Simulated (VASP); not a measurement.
Elastic constants (GPa) of a crystal from VASP with PBE GGA with D3 dispersion (Becke-Johnson damping), VASP's PBE PAW potentials (set 64):

|  | xx | yy | zz | yz | xz | xy |
|---|---|---|---|---|---|---|
| xx | 331.2 | 187.0 | 187.0 | 0.0 | 0.0 | 0.0 |
| yy | 187.0 | 331.2 | 187.0 | 0.0 | 0.0 | 0.0 |
| zz | 187.0 | 187.0 | 331.2 | 0.0 | 0.0 | 0.0 |
| yz | 0.0 | 0.0 | 0.0 | 159.4 | 0.0 | 0.0 |
| xz | 0.0 | 0.0 | 0.0 | 0.0 | 159.4 | 0.0 |
| xy | 0.0 | 0.0 | 0.0 | 0.0 | 0.0 | 159.4 |

Finite-difference elastic constants of metals are sensitive to mesh and smearing; shear constants can be off by tens of GPa.

Task: Work out the Voigt, Reuss and Hill moduli, Young's modulus and Poisson's ratio.

Result: All eigenvalues are positive (smallest 144.2 GPa), so the crystal is stable. K_V = (C11+C22+C33+2(C12+C13+C23))/9 = (993.6 + 2×561.0)/9 = 235.1 GPa; G_V = (993.6 − 561.0 + 3×478.2)/15 = 124.5 GPa. From the compliances, K_R = 235.1 GPa and G_R = 107.4 GPa. Hill: K = 235.1 GPa, G = 115.9 GPa, E = 9KG/(3K+G) = 298.7 GPa, ν = (3K−2G)/(2(3K+G)) = 0.288. K/G = 2.03, above Pugh's 1.75; universal anisotropy A^U = 0.80.

Task: With a density of 9.32 g/cm³, what are the mean sound speeds?

Result: v_l = √((K+4G/3)/ρ) = 6.47 km/s and v_t = √(G/ρ) = 3.53 km/s. The crystal is Co (space group Fm-3m), cubic.

The structure comes from a measured Co entry (Fm-3m) of the Crystallography Open Database, whose conditions weren't checked. It was relaxed first, which changed the volume by -6 %.
